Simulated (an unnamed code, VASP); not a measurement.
**Ta3AsAu2O13: VASP and the unnamed code over several settings**

```xyz
19
Lattice="5.4520 0.0000 0.0000 -2.7260 4.7216 0.0000 0.0000 0.0000 9.5790" Properties=species:S:1:pos:R:3 pbc="T T T"
Ta    0.0000    0.0000    1.8591
Ta    0.0000    0.0000    7.7199
Ta    2.7260    1.5739    0.0000
As    0.0000    0.0000    4.7895
Au    0.0000    3.1478    2.6273
Au    0.0000    3.1478    6.9517
O     0.0000    0.0000    0.0000
O    -1.3422    4.5861    3.4870
O    -0.5745    1.2662    3.4870
O     1.9167    3.5909    3.4870
O    -1.3422    4.5861    6.0921
O    -0.5745    1.2662    6.0921
O     1.9167    3.5909    6.0921
O     1.1852    1.5782    8.2230
O     3.4927    0.2373    8.2230
O     3.5002    2.9061    8.2230
O     1.1852    1.5782    1.3560
O     3.4927    0.2373    1.3560
O     3.5002    2.9061    1.3560
```

The cell was built by a generator and needn't be a form met in nature.

Single points on this cell with VASP 6.6.1 and the unnamed code. Each row is one pair of runs. Alike in all rows: spin: off; k mesh: 6 × 6 × 3; smearing: fermi-dirac, width 0.05 eV; VASP's potentials, cutoff: VASP PAW PBE potentials, release 64 (Ta_pv, As, Au, O), 520 eV.

```csv
level,"unnamed code's potentials, cutoff","gap on the k mesh at the Fermi level (eV), VASP","gap on the k mesh at the Fermi level (eV), the unnamed code","pressure (GPa), VASP","pressure (GPa), the unnamed code","largest component of the traceless stress (GPa), VASP","largest component of the traceless stress (GPa), the unnamed code"
PBE,"JTH PAW, 1380 eV",none,none,0.4,0.2,0.37,0.19
PBE,"unnamed-code PAW, 420 eV",none,none,0.4,-0.2,0.37,0.02
PBE,"unnamed-code PAW earlier set, 900 eV",none,none,0.4,0.0,0.37,0.05
PBE,"PseudoDojo standard (PBE files), 1143 eV",none,none,0.4,-0.8,0.37,0.13
PBE,"SPMS NC, 1034 eV",none,none,0.4,-0.6,0.37,0.11
PBE,"unnamed-code NC, 1240 eV",none,none,0.4,0.0,0.37,0.14
```

Pressure (GPa): the two programs differ by at most 1.24; largest component of the traceless stress (GPa): the two programs differ by at most 0.354.

A gap of «none» marks a metal or a gap that the smearing closes.

Caveats: the pressure holds a Pulay correction of +0.7 GPa for the finite cutoff (unnamed code); the pressure holds a Pulay correction of +0.4 GPa for the finite cutoff (unnamed code).

Wall times: PBE single point in the unnamed code (6 runs), 5.6 to 40 s each on 8 threads. They ran on various AMD EPYC, Arm Neoverse and Intel Xeon processors. Each time covers all that its run computed. The hosts were shared, and the unnamed code was a development build.
